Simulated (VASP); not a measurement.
All values below come from HSE06 screened hybrid, VASP's PBE PAW potentials (set 64) (plane waves; VASP).

The input files of a VASP run:

POSCAR:
```
PtSe2
1.0
  3.7247450000   0.0000000000   0.0000000000
 -1.8623720000   3.2257240000   0.0000000000
  0.0000000000   0.0000000000   5.8317100000
Pt Se
1 2
Cart
  0.0000000000   0.0000000000   0.0000000000
  1.8623745290   1.0752402581   4.5173008831
 -0.0000015290   2.1504837419   1.3144091169
```

**KPOINTS**
```
Automatic mesh
0
Gamma
5 5 3
0 0 0
```

**INCAR**
```
SYSTEM = PtSe2
PREC = Accurate
ENCUT = 300
EDIFF = 1E-6
NELM = 100
ALGO = Normal
LREAL = .FALSE.
LASPH = .TRUE.
ISMEAR = 0
SIGMA = 0.01
GGA = PE
HFSCREEN = 0.2
AEXX = 0.25
LHFCALC = .TRUE.
PRECFOCK = Fast
ISYM = 3
LMAXMIX = 6
LWAVE = .FALSE.
LCHARG = .FALSE.
ISIF = 2
```

POTCAR, in this order: Pt Se (PBE.64 set). Program: vasp_std.

Output of the run:

OSZICAR:
```
       N       E                     dE             d eps       ncg     rms          rms(c)
DAV:   1    -0.338057594639E+04   -0.33806E+04   -0.76090E+03   384   0.800E+02
DAV:   2    -0.347495512126E+04   -0.94379E+02   -0.93103E+02   465   0.191E+02
DAV:   3    -0.347816301866E+04   -0.32079E+01   -0.31907E+01   437   0.384E+01
DAV:   4    -0.347818677056E+04   -0.23752E-01   -0.23749E-01   458   0.352E+00
DAV:   5    -0.176952258749E+02    0.34605E+04   -0.15930E+01   367   0.391E+01    0.122E+01
DAV:   6    -0.173555711018E+02    0.33965E+00   -0.82241E-01   388   0.112E+01    0.772E+00
DAV:   7    -0.173542658864E+02    0.13052E-02   -0.34318E-01   437   0.518E+00    0.458E+00
DAV:   8    -0.173124520554E+02    0.41814E-01   -0.53036E-02   409   0.267E+00    0.245E+00
DAV:   9    -0.173074143328E+02    0.50377E-02   -0.21252E-02   437   0.107E+00    0.139E+00
DAV:  10    -0.173044855119E+02    0.29288E-02   -0.42393E-03   430   0.733E-01    0.829E-01
DAV:  11    -0.173038818507E+02    0.60366E-03   -0.89123E-04   430   0.259E-01    0.489E-01
DAV:  12    -0.173036183967E+02    0.26345E-03   -0.21571E-04   430   0.138E-01    0.274E-01
DAV:  13    -0.173035621879E+02    0.56209E-04   -0.72365E-05   430   0.607E-02    0.157E-01
DAV:  14    -0.173035476687E+02    0.14519E-04   -0.14321E-05   430   0.355E-02    0.933E-02
DAV:  15    -0.173035465080E+02    0.11606E-05   -0.57627E-06   423   0.179E-02    0.545E-02
DAV:  16    -0.173035477458E+02   -0.12378E-05   -0.22092E-06   328   0.114E-02    0.314E-02
DAV:  17    -0.173035491865E+02   -0.14407E-05   -0.95822E-07   320   0.715E-03    0.182E-02
DAV:  18    -0.173035501715E+02   -0.98498E-06   -0.32135E-07   292   0.436E-03
   1 F= -.17303550E+02 E0= -.17303550E+02  d E =-.180322E-24
```

File OUTCAR:
```
------------------------ aborting loop because EDIFF is reached ----------------------------------------
  FORCE on cell =-STRESS in cart. coord.  units (eV):
  Direction    XX          YY          ZZ          XY          YZ          ZX
  --------------------------------------------------------------------------------------
  Total       -1.2050486     -1.2050488     -1.0359273     -0.0000002     -0.0000000     -0.0000000
  in kB      -27.5546865    -27.5546900    -23.6875519     -0.0000043     -0.0000000     -0.0000000
  external PRESSURE =     -26.2656428 kB  Pullay stress =       0.0000000 kB
  volume of cell :       70.07
      direct lattice vectors                 reciprocal lattice vectors
     3.724745000  0.000000000  0.000000000     0.268474755  0.155003920  0.000000000
    -1.862372000  3.225724000  0.000000000     0.000000000  0.310007924  0.000000000
     0.000000000  0.000000000  5.831710000     0.000000000  0.000000000  0.171476291
 POSITION                                       TOTAL-FORCE (eV/Angst)
 -----------------------------------------------------------------------------------
      0.00000      0.00000      0.00000         0.000000      0.000000      0.000000
      1.86237      1.07524      4.51730         0.000000      0.000000      0.395615
     -0.00000      2.15048      1.31441        -0.000000      0.000000     -0.395615
 -----------------------------------------------------------------------------------
    total drift:                                0.000000     -0.000000     -0.000002
  FREE ENERGIE OF THE ION-ELECTRON SYSTEM (eV)
  ---------------------------------------------------
  free  energy   TOTEN  =       -17.3035501715 eV

  energy  without entropy=      -17.3035501715  energy(sigma->0) =      -17.30355017

  exchange ACFDT corr.  =         0.00000000  see jH, gK, PRB 81, 115126
```
(Selected blocks of OUTCAR.)

At this cut-off the stress carries a Pulay error, which pulls relaxed volumes low.

The structure comes from a computed database's PtSe2 entry; how it stands against other phases isn't given here. Its layers stand clearly further apart than in real bulk PtSe2, and the run has no dispersion correction, so energy and stress belong to this stretched cell. The cell was not relaxed at this level. The run is one of a series of settings (KPOINTS 5×5×3 Γ-centred mesh against the base run), some of them coarse on purpose.
